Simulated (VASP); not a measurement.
A convergence study with VASP on SiNi (space group no. 62 when undisturbed): one setting is varied, all else stays as given below, so the limit is that of these other settings. One atom is moved off its site, so that forces are finite.

```xyz
8
Lattice="5.1570 0.0000 0.0000 0.0000 3.3313 0.0000 0.0000 0.0000 5.5865" Properties=species:S:1:pos:R:3 pbc="T T T"
Si     4.2343     2.4984     3.3031
Si     0.9226     0.8328     2.3334
Si     3.5011     0.8328     0.4599
Si     1.6558     2.4984     5.1266
Ni     2.6195     0.8328     3.8464
Ni     2.5375     2.4984     1.7401
Ni     5.1160     2.4984     1.0532
Ni     0.0410     0.8328     4.5333
```

Calculation: PBE GGA, VASP's PBE PAW potentials (set 64) (plane waves; VASP). The tightest run used: 720 eV cut-off, 7×10×6 Γ-centred mesh, Gaussian smearing of 0.10 eV, potentials Si Ni.

Task: The settings run are ENCUT = 105; ENCUT = 120; ENCUT = 135; ENCUT = 150; ENCUT = 165; ENCUT = 180; ENCUT = 210; ENCUT = 240; ENCUT = 270; ENCUT = 330; ENCUT = 360; ENCUT = 405; ENCUT = 450; ENCUT = 525; ENCUT = 600; ENCUT = 720. From which on does the stress (every component) stay within 0.5 GPa of the tightest run?

Result: From ENCUT = 330 on: it is off by 0.16 there and by no more than 0.5 in any finer run, while ENCUT = 270 is off by 2.14.
```json
[
 {"setting": "ENCUT = 105", "E (eV/atom)": "21.4832", "pressure (GPa)": "-1530.08", "largest force (eV/Å)": "1.162", "plane waves": "248", "difference judged (GPa)": "1536.15"},
 {"setting": "ENCUT = 120", "E (eV/atom)": "7.4088", "pressure (GPa)": "-931.53", "largest force (eV/Å)": "1.067", "plane waves": "296", "difference judged (GPa)": "937.32"},
 {"setting": "ENCUT = 135", "E (eV/atom)": "0.0338", "pressure (GPa)": "-545.37", "largest force (eV/Å)": "0.640", "plane waves": "356", "difference judged (GPa)": "549.79"},
 {"setting": "ENCUT = 150", "E (eV/atom)": "-3.1842", "pressure (GPa)": "-318.77", "largest force (eV/Å)": "0.558", "plane waves": "423", "difference judged (GPa)": "324.77"},
 {"setting": "ENCUT = 165", "E (eV/atom)": "-4.6651", "pressure (GPa)": "-186.60", "largest force (eV/Å)": "0.568", "plane waves": "477", "difference judged (GPa)": "192.50"},
 {"setting": "ENCUT = 180", "E (eV/atom)": "-5.3543", "pressure (GPa)": "-107.85", "largest force (eV/Å)": "0.552", "plane waves": "540", "difference judged (GPa)": "111.64"},
 {"setting": "ENCUT = 210", "E (eV/atom)": "-5.8153", "pressure (GPa)": "-32.06", "largest force (eV/Å)": "0.459", "plane waves": "680", "difference judged (GPa)": "35.51"},
 {"setting": "ENCUT = 240", "E (eV/atom)": "-5.9100", "pressure (GPa)": "-6.68", "largest force (eV/Å)": "0.469", "plane waves": "840", "difference judged (GPa)": "10.14"},
 {"setting": "ENCUT = 270", "E (eV/atom)": "-5.9393", "pressure (GPa)": "1.31", "largest force (eV/Å)": "0.476", "plane waves": "986", "difference judged (GPa)": "2.14"},
 {"setting": "ENCUT = 330", "E (eV/atom)": "-5.9499", "pressure (GPa)": "3.28", "largest force (eV/Å)": "0.477", "plane waves": "1338", "difference judged (GPa)": "0.16"},
 {"setting": "ENCUT = 360", "E (eV/atom)": "-5.9490", "pressure (GPa)": "3.14", "largest force (eV/Å)": "0.478", "plane waves": "1516", "difference judged (GPa)": "0.29"},
 {"setting": "ENCUT = 405", "E (eV/atom)": "-5.9479", "pressure (GPa)": "3.18", "largest force (eV/Å)": "0.479", "plane waves": "1806", "difference judged (GPa)": "0.26"},
 {"setting": "ENCUT = 450", "E (eV/atom)": "-5.9474", "pressure (GPa)": "3.32", "largest force (eV/Å)": "0.479", "plane waves": "2099", "difference judged (GPa)": "0.11"},
 {"setting": "ENCUT = 525", "E (eV/atom)": "-5.9474", "pressure (GPa)": "3.44", "largest force (eV/Å)": "0.479", "plane waves": "2646", "difference judged (GPa)": "0.01"},
 {"setting": "ENCUT = 600", "E (eV/atom)": "-5.9473", "pressure (GPa)": "3.41", "largest force (eV/Å)": "0.479", "plane waves": "3223", "difference judged (GPa)": "0.03"},
 {"setting": "ENCUT = 720", "E (eV/atom)": "-5.9473", "pressure (GPa)": "3.43", "largest force (eV/Å)": "0.479", "plane waves": "4238", "difference judged (GPa)": "0.00"}
]
```

Left out are rungs that failed or repeat a setting and relaxations that didn't move; long series are thinned to 24 rows.

The structure comes from a computed database's SiNi entry (space group no. 62). The cell was not relaxed at this level, it is distorted from the ideal structure. The run is not spin-polarised, so no magnetic state was tried.
